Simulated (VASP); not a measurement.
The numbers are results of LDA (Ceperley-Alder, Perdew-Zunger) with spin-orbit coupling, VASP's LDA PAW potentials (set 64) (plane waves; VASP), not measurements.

The input files of a VASP run:

### INCAR
```
! general
SYSTEM        = LaPb3
PREC          = Accurate
ENCUT         = 300
LREAL         = .FALSE.
LASPH         = .TRUE.

! electronic loop
EDIFF         = 1E-6
NELM          = 100
ALGO          = Normal
LMAXMIX       = 6

! smearing
ISMEAR        = 0
SIGMA         = 0.136

! functional
GGA_COMPAT    = .FALSE.

! spin
MAGMOM        = 0.0 0.0 0.0 0.0 0.0 0.0 0.0 0.0 0.0 0.0 0.0 0.0
LSORBIT       = .TRUE.
LNONCOLLINEAR = .TRUE.

! ions
ISIF          = 2

! output
LWAVE         = .FALSE.
LCHARG        = .FALSE.
LORBIT        = 11
```

File POSCAR:
```
LaPb3
4.9295160
  1.0000000000   0.0000000000   0.0000000000
  0.0000000000   1.0000000000   0.0000000000
  0.0000000000   0.0000000000   1.0000000000
La Pb
1 3
Cart
  0.0000000000   0.0000000000   0.0000000000
  0.0000000000   0.5000000000   0.5000000000
  0.5000000000   0.0000000000   0.5000000000
  0.5000000000   0.5000000000   0.0000000000
```

### KPOINTS
```
K-points
0
Gamma
7 7 7
```

POTCAR, in this order: La Pb_d (LDA.64 set). Program: vasp_ncl.

Output

### OSZICAR
```
       N       E                     dE             d eps       ncg     rms          rms(c)
DAV:   1     0.635341174493E+03    0.63534E+03   -0.16259E+04  2480   0.163E+03
DAV:   2     0.122011429588E+03   -0.51333E+03   -0.49108E+03  2514   0.467E+02
DAV:   3    -0.861096057070E+01   -0.13062E+03   -0.12890E+03  3240   0.281E+02
DAV:   4    -0.214616591725E+02   -0.12851E+02   -0.12405E+02  3774   0.968E+01
DAV:   5    -0.225280821308E+02   -0.10664E+01   -0.10360E+01  4618   0.240E+01    0.299E+00
DAV:   6    -0.224245185119E+02    0.10356E+00   -0.29574E+00  4384   0.129E+01    0.187E+00
DAV:   7    -0.224034128364E+02    0.21106E-01   -0.27575E-01  4600   0.444E+00    0.107E+00
DAV:   8    -0.223915037245E+02    0.11909E-01   -0.10938E-01  4136   0.227E+00    0.345E-01
DAV:   9    -0.223904634243E+02    0.10403E-02   -0.15301E-02  4536   0.131E+00    0.132E-01
DAV:  10    -0.223900951799E+02    0.36824E-03   -0.10411E-02  4424   0.732E-01    0.650E-02
DAV:  11    -0.223898741819E+02    0.22100E-03   -0.13419E-03  3864   0.390E-01    0.242E-02
DAV:  12    -0.223898711062E+02    0.30757E-05   -0.36346E-04  4576   0.145E-01    0.122E-02
DAV:  13    -0.223898726019E+02   -0.14956E-05   -0.29076E-05  4072   0.569E-02    0.482E-03
DAV:  14    -0.223898731345E+02   -0.53269E-06   -0.68936E-06  3528   0.210E-02
   1 F= -.22389873E+02 E0= -.22378565E+02  d E =-.226163E-01  mag=    -0.0000    -0.0000     0.0000
```

File OUTCAR:
```
------------------------ aborting loop because EDIFF is reached ----------------------------------------
  FORCE on cell =-STRESS in cart. coord.  units (eV):
  Direction    XX          YY          ZZ          XY          YZ          ZX
  --------------------------------------------------------------------------------------
  Total       -2.7366206     -2.7366206     -2.7366206     -0.0000000     -0.0000000      0.0000000
  in kB      -36.6026331    -36.6026331    -36.6026331     -0.0000000     -0.0000000      0.0000000
  external PRESSURE =     -36.6026331 kB  Pullay stress =       0.0000000 kB
  volume of cell :      119.79
      direct lattice vectors                 reciprocal lattice vectors
     4.929516000  0.000000000  0.000000000     0.202859672  0.000000000  0.000000000
     0.000000000  4.929516000  0.000000000     0.000000000  0.202859672  0.000000000
     0.000000000  0.000000000  4.929516000     0.000000000  0.000000000  0.202859672
 POSITION                                       TOTAL-FORCE (eV/Angst)
 -----------------------------------------------------------------------------------
      0.00000      0.00000      0.00000         0.000000      0.000000      0.000000
      0.00000      2.46476      2.46476         0.000000      0.000000      0.000000
      2.46476      0.00000      2.46476         0.000000      0.000000      0.000000
      2.46476      2.46476      0.00000         0.000000      0.000000      0.000000
 -----------------------------------------------------------------------------------
    total drift:                                0.000000      0.000000      0.000000
  FREE ENERGIE OF THE ION-ELECTRON SYSTEM (eV)
  ---------------------------------------------------
  free  energy   TOTEN  =       -22.3898731345 eV

  energy  without entropy=      -22.3672568492  energy(sigma->0) =      -22.37856499

 total charge

# of ion       s       p       d       f       tot
--------------------------------------------------
    1        2.026   5.610   0.735   0.152   8.523
    2        1.343   0.909   9.791   0.000  12.043
    3        1.343   0.909   9.791   0.000  12.043
    4        1.343   0.909   9.791   0.000  12.043
--------------------------------------------------
tot          6.055   8.337  30.107   0.152  44.651

 magnetization (x)

# of ion       s       p       d       f       tot
--------------------------------------------------
    1        0.000   0.000   0.000   0.000   0.000
    2        0.000   0.000   0.000   0.000   0.000
    3        0.000  -0.000   0.000   0.000   0.000
    4       -0.000   0.000   0.000   0.000  -0.000
--------------------------------------------------
tot          0.000  -0.000   0.000   0.000   0.000

 magnetization (y)

# of ion       s       p       d       f       tot
--------------------------------------------------
    1        0.000   0.000   0.000   0.000   0.000
    2        0.000   0.000   0.000   0.000   0.000
    3        0.000   0.000   0.000   0.000   0.000
    4       -0.000  -0.000   0.000   0.000  -0.000
--------------------------------------------------
tot          0.000  -0.000   0.000   0.000  -0.000

 magnetization (z)

# of ion       s       p       d       f       tot
--------------------------------------------------
    1        0.000   0.000   0.000   0.000   0.000
    2       -0.000  -0.000   0.000   0.000  -0.000
    3        0.000   0.000   0.000   0.000   0.000
    4       -0.000   0.000   0.000   0.000   0.000
--------------------------------------------------
tot          0.000   0.000   0.000   0.000   0.000

 Ion:    1  E_soc:     -0.6276866

 Ion:    2  E_soc:     -1.2171237

 Ion:    3  E_soc:     -1.2171237

 Ion:    4  E_soc:     -1.2171237
```
(Selected blocks of OUTCAR.)

### OUTCAR
```
 val. band max:        7.6691507612   @ k =   0.2857   0.2857   0.1429

 cond. band min:       7.7404138368   @ k =   0.2857   0.0000   0.0000


 Fermi energy:         7.7182314690

 k-point     1 :       0.0000    0.0000    0.0000
  band No.  band energies     occupation
      1     -25.1053      1.00000
      2     -25.1053      1.00000
      3     -10.4925      1.00000
      4     -10.4925      1.00000
      5     -10.2998      1.00000
      6     -10.2998      1.00000
      7     -10.2998      1.00000
      8     -10.2998      1.00000
      9     -10.2606      1.00000
     10     -10.2606      1.00000
     11     -10.2320      1.00000
     12     -10.2320      1.00000
     13     -10.2320      1.00000
     14     -10.2320      1.00000
     15     -10.2313      1.00000
     16     -10.2313      1.00000
     17      -8.1502      1.00000
     18      -8.1502      1.00000
     19      -8.1502      1.00000
     20      -8.1502      1.00000
     21      -7.8040      1.00000
     22      -7.8040      1.00000
     23      -7.8033      1.00000
     24      -7.8033      1.00000
     25      -7.8033      1.00000
     26      -7.8033      1.00000
     27      -7.7247      1.00000
     28      -7.7247      1.00000
     29      -7.7111      1.00000
     30      -7.7111      1.00000
     31      -7.7111      1.00000
     32      -7.7111      1.00000
     33      -7.5779      1.00000
     34      -7.5779      1.00000
     35      -7.5233      1.00000
     36      -7.5233      1.00000
     37      -7.5233      1.00000
     38      -7.5233      1.00000
     39      -3.0852      1.00000
     40      -3.0852      1.00000
     41       1.0904      1.00000
     42       1.0904      1.00000
     43       1.0904      1.00000
     44       1.0904      1.00000
     45       5.2634      1.00000
     46       5.2634      1.00000
     47       5.2634      1.00000
     48       5.2634      1.00000
     49       5.8133      1.00000
     50       5.8133      1.00000
     51       8.4757      0.00000
...
```

LaPb3 is a metal in this run: the printed band maximum and minimum are only the levels on either side of the Fermi energy on this k-mesh, not the edges of a gap.

At this cut-off the stress carries a Pulay error, which pulls relaxed volumes low.

The structure comes from a computed database's LaPb3 entry; how it stands against other phases isn't given here. The cell was scaled from that entry's and not relaxed at this level. The run is one of a series of settings (GGA_COMPAT = .FALSE., LNONCOLLINEAR = .TRUE., LSORBIT = .TRUE., MAGMOM = 0.0 0.0 0.0 0.0 0.0 0.0 0.0 0.0 0.0 0.0 0.0 0.0, program vasp_ncl against the base run), some of them coarse on purpose.
